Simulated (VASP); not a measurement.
# SbPd2 (Pn-3m) in VASP: single point with r2SCAN

Aim: the single point of SbPd2 with r2SCAN.

Program: VASP 6.6.1. These are calculated values, not measurements. Logs are shortened: lines on timing, memory, paths and dates and some standing lists are left out, and cuts for length are marked.

## 1. The cell of the first run

It takes space group Pn-3m (No. 224, cubic). The conventional cell has a = 5.549 Å, b = 5.549 Å, c = 5.549 Å, α = 90.00°, β = 90.00°, γ = 90.00°. Within 3.2 Å of Sb (site symmetry -43m) lie 4 Pd at 2.40 Å. Within 3.2 Å of Pd (site symmetry -3m) lie 2 Sb at 2.40 Å.

## 2. Single point, r2SCAN

Input file POSCAR:

```
SbPd2
1.0
    5.5490166316      0.0000000000      0.0000000000
    0.0000000000      5.5490166316      0.0000000000
    0.0000000000      0.0000000000      5.5490166316
Sb Pd
2 4
Direct
    0.0000000000      0.0000000000      0.0000000000
    0.5000000000      0.5000000000      0.5000000000
    0.2500000000      0.2500000000      0.2500000000
    0.2500000000      0.7500000000      0.7500000000
    0.7500000000      0.7500000000      0.2500000000
    0.7500000000      0.2500000000      0.7500000000
```

Input file INCAR.step1:

```
PREC = Accurate
ENCUT = 520
ISMEAR = 0
SIGMA = 0.1525
LREAL = False
LASPH = True
NELM = 60
NBANDS = 34
GGA = PE
ALGO = Normal
EDIFF = 1E-4
LWAVE = True
LCHARG = False
```

Input file INCAR.step2:

```
PREC = Accurate
ENCUT = 520
EDIFF = 1E-6
ISMEAR = 0
SIGMA = 0.1525
LREAL = False
LASPH = True
NELM = 60
ALGO = Normal
ISIF = 2
LWAVE = False
LCHARG = False
METAGGA = R2SCAN
LMIXTAU = True
NBANDS = 34
ISTART = 1
```

Input file KPOINTS:

```
Automatic mesh
0
Gamma
  7 7 7
```

Potentials or basis: VASP PAW PBE potentials, release 64 (Sb, Pd).

Started as:

```console
$ cat potpaw_PBE.64/Sb/POTCAR potpaw_PBE.64/Pd/POTCAR > POTCAR
$ cp INCAR.step1 INCAR
$ mpirun -np 1 vasp_std > vasp.out
$ cp INCAR.step2 INCAR
$ mpirun -np 1 vasp_std > vasp.out
```

OUTCAR:

```text
PREC = Accurate
   ENCUT = 520
   EDIFF = 1E-6
   ISMEAR = 0
   LREAL = False
   LASPH = True
   NELM = 60
   ISIF = 2
   METAGGA = R2SCAN
   ISTART = 1

 ion  position               nearest neighbor table
   1  0.000  0.000  0.000-   3 2.40   4 2.40   5 2.40   6 2.40
   2  0.500  0.500  0.500-   3 2.40   4 2.40   5 2.40   6 2.40
   3  0.250  0.250  0.250-   1 2.40   2 2.40
   4  0.250  0.750  0.750-   1 2.40   2 2.40
   5  0.750  0.750  0.250-   1 2.40   2 2.40
   6  0.750  0.250  0.750-   1 2.40   2 2.40

  LATTYP: Found a simple cubic cell.
 ALAT       =     5.5490166316

  Lattice vectors:

 A1 = (   5.5490166316,   0.0000000000,   0.0000000000)
 A2 = (   0.0000000000,   5.5490166316,   0.0000000000)
 A3 = (   0.0000000000,   0.0000000000,   5.5490166316)

Analysis of symmetry for initial positions (statically):
=====================================================================
 Subroutine PRICEL returns:
 Original cell was already a primitive cell.

 Routine SETGRP: Setting up the symmetry group for a
 simple cubic supercell.

 Subroutine GETGRP returns: Found 48 space group operations
 (whereof 24 operations were pure point group operations)
 out of a pool of 48 trial point group operations.

The static configuration has the point symmetry T_d .
 The point group associated with its full space group is O_h .

Analysis of symmetry for dynamics (positions and initial velocities):
=====================================================================
 Subroutine PRICEL returns:
 Original cell was already a primitive cell.

 Routine SETGRP: Setting up the symmetry group for a
 simple cubic supercell.

 Subroutine GETGRP returns: Found 48 space group operations
 (whereof 24 operations were pure point group operations)
 out of a pool of 48 trial point group operations.

The dynamic configuration has the point symmetry T_d .
 The point group associated with its full space group is O_h .

 Subroutine INISYM returns: Found 48 space group operations
 (whereof 24 operations are pure point group operations),
 and found     1 'primitive' translations

----------------------------------------------------------------------------------------

                                     Primitive cell

  volume of cell :     170.8630

  direct lattice vectors                    reciprocal lattice vectors
     5.549016632  0.000000000  0.000000000     0.180212111  0.000000000  0.000000000
     0.000000000  5.549016632  0.000000000     0.000000000  0.180212111  0.000000000
     0.000000000  0.000000000  5.549016632     0.000000000  0.000000000  0.180212111

  length of vectors
     5.549016632  5.549016632  5.549016632     0.180212111  0.180212111  0.180212111

  position of ions in fractional coordinates (direct lattice)
     0.000000000  0.000000000  0.000000000
     0.500000000  0.500000000  0.500000000
     0.250000000  0.250000000  0.250000000
     0.250000000  0.750000000  0.750000000
     0.750000000  0.750000000  0.250000000
     0.750000000  0.250000000  0.750000000

  ion indices of the primitive-cell ions
   primitive index   ion index
                 1           1
                 2           2
                 3           3
                 4           4
                 5           5
                 6           6

----------------------------------------------------------------------------------------

 KPOINTS: Automatic mesh

Automatic generation of k-mesh.
 Grid dimensions read from file:
 generate k-points for:    7    7    7

 Generating k-lattice:

  Cartesian coordinates                     Fractional coordinates (reciprocal lattice)
     0.025744587  0.000000000  0.000000000     0.142857143  0.000000000  0.000000000
     0.000000000  0.025744587  0.000000000     0.000000000  0.142857143  0.000000000
     0.000000000  0.000000000  0.025744587     0.000000000  0.000000000  0.142857143

  Length of vectors
     0.025744587  0.025744587  0.025744587

  Shift w.r.t. Gamma in fractional coordinates (k-lattice)
     0.000000000  0.000000000  0.000000000

 Subroutine IBZKPT returns following result:
 ===========================================

 Found     20 irreducible k-points:

 Following reciprocal coordinates:
            Coordinates               Weight
  0.000000  0.000000  0.000000      1.000000
  0.142857  0.000000  0.000000      6.000000
  0.285714  0.000000  0.000000      6.000000
  0.428571  0.000000  0.000000      6.000000
  0.142857  0.142857  0.000000     12.000000
  0.285714  0.142857  0.000000     24.000000
[... 12 lines left out ...]
  0.428571  0.428571  0.285714     24.000000
  0.428571  0.428571  0.428571      8.000000
   k-points           NKPTS =     20   k-points in BZ     NKDIM =     20   number of bands    NBANDS=     34
   number of dos      NEDOS =    301   number of ions     NIONS =      6
   total plane-waves  NPLWV =  74088
   dimension x,y,z NGX =    42 NGY =   42 NGZ =   42
   dimension x,y,z NGXF=    84 NGYF=   84 NGZF=   84
   ions per type =               2   4
   NGX,Y,Z   is equivalent  to a cutoff of  12.58, 12.58, 12.58 a.u.
   NGXF,Y,Z  is equivalent  to a cutoff of  25.17, 25.17, 25.17 a.u.
 SYSTEM =  unknown system
   PREC   = accura    normal or accurate (medium, high low for compatibility)
   ISTART =      1    job   : 0-new  1-cont  2-samecut
   ICHARG =      0    charge: 1-file 2-atom 10-const
   ISPIN  =      1    spin polarized calculation?
   LNONCOLLINEAR =      F non collinear calculations
   LSORBIT =      F    spin-orbit coupling
   LASPH  =      T    aspherical Exc in radial PAW
   ENCUT  =  520.0 eV  38.22 Ry    6.18 a.u.  10.32 10.32 10.32*2*pi/ulx,y,z
   NELM   =     60;   NELMIN=  2; NELMDL=  0     # of ELM steps
   EDIFF  = 0.1E-05   stopping-criterion for ELM
   LREAL  =      F    real-space projection
   EDIFFG = 0.1E-04   stopping-criterion for IOM
   NSW    =      0    number of steps for IOM
   IBRION =     -1    ionic relax: 0-MD 1-quasi-New 2-CG
   NFREE  =      0    steps in history (QN), initial steepest desc. (CG)
   ISIF   =      2    stress and relaxation
   ISYM   =      2    0-nonsym 1-usesym 2-fastsym
   POTIM  = 0.5000    time-step for ionic-motion
   TEBEG  =    0.0;   TEEND  =   0.0 temperature during run
   PSTRESS=    0.0 pullay stress
   NELECT =      50.0000    total number of electrons
   NUPDOWN=      -1.0000    fix difference up-down
   EMIN   =  10.00;   EMAX   =-10.00  energy-range for DOS
   EFERMI =   0.00;   METHOD = LEGACY
   ISMEAR =     0;   SIGMA  =   0.15  broadening in eV -4-tet -1-fermi 0-gaus
   EFERMI_NEDOS =   21; number of points for ismear=-14 and -15
   IALGO  =     38    algorithm
   IMIX   =      4    mixing-type and parameters
     AMIX     =   0.40;   BMIX     =  1.00
     AMIX_MAG =   1.60;   BMIX_MAG =  1.00
  volume/ion in A,a.u.               =      28.48       192.17
  Fermi-wavevector in a.u.,A,eV,Ry     =   1.086881  2.053908 16.072713  1.181311
  Thomas-Fermi vector in A             =   2.223028
   LORBIT       =      0    0 simple, 1 ext, 2 COOP (PROOUT), +10 PAW based schemes
   METAGGA = R2SCAN    functional components
   LHFCALC =     F    Hartree Fock is set to
   AEXX    =    0.0000 exact exchange contribution
   IVDW    =     0    specifies the selected vdW correction
   LEPSILON=     F    determine dielectric tensor
   LRPA    =     F    only Hartree local field effects (RPA)
 non-spin polarized calculation
 Gauss-broadening in eV      SIGMA  =   0.15
  energy-cutoff  :      520.00
  volume of cell :      170.86
 maximum number of plane-waves:      4629
 NGX is ok and might be reduce to    42
   NGX = 21   NGY = 21   NGZ = 21

 number of electron      49.9999991 magnetization

 Free energy of the ion-electron system (eV)
  ---------------------------------------------------
  ext. energy  EPLUGINS =         0.00000000
  ---------------------------------------------------
  free energy    TOTEN  =      -137.57866257 eV

  energy without entropy =     -137.48388139  energy(sigma->0) =     -137.53127198

 E-fermi :   4.0890     XC(G=0):  -9.7874

 val. band max:        4.0870106059   @ k =   0.1429   0.0000   0.0000
 cond. band min:       4.1113571630   @ k =   0.2857   0.1429   0.0000
 fundamental gap:      0.0243465571
 Fermi energy:         4.0890464847

 k-point     1 :       0.0000    0.0000    0.0000
  band No.  band energies     occupation
      1      -7.0130      2.00000
      2      -5.0936      2.00000
      3      -1.2492      2.00000
      4      -1.2492      2.00000
      5      -1.2492      2.00000
      6       1.0446      2.00000
[... 26 lines left out ...]
     33      10.8946      0.00000
     34      10.8946      0.00000

 k-point     2 :       0.1429    0.0000    0.0000
  band No.  band energies     occupation
      1      -6.9429      2.00000
      2      -5.2361      2.00000
      3      -1.1861      2.00000
      4      -1.1861      2.00000
      5      -1.0779      2.00000
      6       1.0048      2.00000
[... 26 lines left out ...]
     33      10.3534      0.00000
     34      10.3543      0.00000

 k-point     3 :       0.2857    0.0000    0.0000
  band No.  band energies     occupation
      1      -6.7382      2.00000
      2      -5.5874      2.00000
      3      -1.0142      2.00000
      4      -1.0142      2.00000
      5      -0.6423      2.00000
      6       0.6435      2.00000
[... 26 lines left out ...]
     33       9.9231      0.00000
     34       9.9231      0.00000

 k-point     4 :       0.4286    0.0000    0.0000
  band No.  band energies     occupation
      1      -6.4171      2.00000
      2      -6.0139      2.00000
      3      -0.8177      2.00000
      4      -0.8177      2.00000
      5      -0.0899      2.00000
      6       0.3043      2.00000
[... 26 lines left out ...]
     33       9.8986      0.00000
     34      10.3318      0.00000

 k-point     5 :       0.1429    0.1429    0.0000
  band No.  band energies     occupation
      1      -6.8772      2.00000
      2      -5.3519      2.00000
      3      -1.2111      2.00000
      4      -1.1288      2.00000
      5      -0.8525      2.00000
      6       0.8568      2.00000
[... 473 lines left out ...]
 k-point    18 :       0.4286    0.2857    0.2857
  band No.  band energies     occupation
      1      -6.5536      2.00000
      2      -5.6989      2.00000
      3      -1.0596      2.00000
      4      -1.0089      2.00000
      5      -0.5593      2.00000
      6       0.6488      2.00000
[... 26 lines left out ...]
     33      10.3597      0.00000
     34      11.1218      0.00000

 k-point    19 :       0.4286    0.4286    0.2857
  band No.  band energies     occupation
      1      -6.6229      2.00000
      2      -5.5561      2.00000
      3      -1.0932      2.00000
      4      -1.0697      2.00000
      5      -0.7613      2.00000
      6       0.8424      2.00000
[... 26 lines left out ...]
     33      11.2334      0.00000
     34      11.3595      0.00000

 k-point    20 :       0.4286    0.4286    0.4286
  band No.  band energies     occupation
      1      -6.7182      2.00000
      2      -5.3584      2.00000
      3      -1.1165      2.00000
      4      -1.1165      2.00000
      5      -1.0309      2.00000
      6       1.0911      2.00000
[... 26 lines left out ...]
     33      11.0891      0.00000
     34      11.2546      0.00000

------------------------ aborting loop because EDIFF is reached ----------------------------------------

  FORCE on cell =-STRESS in cart. coord.  units (eV):
  Direction    XX          YY          ZZ          XY          YZ          ZX
  --------------------------------------------------------------------------------------
  -------------------------------------------------------------------------------------
  Total        5.1111839      5.1111839      5.1111839     -0.0000000      0.0000000     -0.0000000
  in kB       47.9274154     47.9274154     47.9274154     -0.0000000      0.0000000     -0.0000000
  external PRESSURE =      47.9274154 kB  Pullay stress =       0.0000000 kB

 VOLUME and BASIS-vectors are now :
 -----------------------------------------------------------------------------
  energy-cutoff  :      520.00
  volume of cell :      170.86
      direct lattice vectors                 reciprocal lattice vectors
     5.549016632  0.000000000  0.000000000     0.180212111  0.000000000  0.000000000
     0.000000000  5.549016632  0.000000000     0.000000000  0.180212111  0.000000000
     0.000000000  0.000000000  5.549016632     0.000000000  0.000000000  0.180212111

 POSITION                                       TOTAL-FORCE (eV/Angst)
 -----------------------------------------------------------------------------------
      0.00000      0.00000      0.00000         0.000000      0.000000      0.000000
      2.77451      2.77451      2.77451         0.000000     -0.000000      0.000000
      1.38725      1.38725      1.38725        -0.000000      0.000000      0.000000
      1.38725      4.16176      4.16176         0.000000      0.000000     -0.000000
      4.16176      4.16176      1.38725         0.000000     -0.000000     -0.000000
      4.16176      1.38725      4.16176        -0.000000     -0.000000      0.000000
 -----------------------------------------------------------------------------------
    total drift:                                0.000000      0.000000     -0.000000

  FREE ENERGIE OF THE ION-ELECTRON SYSTEM (eV)
  ---------------------------------------------------
  free  energy   TOTEN  =      -137.5786625747 eV

  energy  without entropy=     -137.4838813932  energy(sigma->0) =     -137.53127198
```

Wall time 12 min (1 thread of Intel Xeon 8259CL, shared host); peak memory 0.34 GiB.

What came out:

- Free energy: -137.5787 eV
- Pressure: 4.8 GPa
- Band gap on the k mesh: zero (band 25 reaches 4.44 eV, above the bottom of band 26 at 3.90 eV)

Levels at points of the mesh, in eV from the Fermi level:
```csv
k point,band 22,band 23,band 24,band 25,band 26,band 27,band 28,band 29
"(0.00, 0.00, 0.00)",-1.44,-0.73,-0.73,-0.73,0.62,0.62,0.62,1.88
```

Caveat: the PAW data sets were made with another functional, which shifts forces and pressure a little; spin-orbit coupling is left out, which moves the levels of the heavy elements.
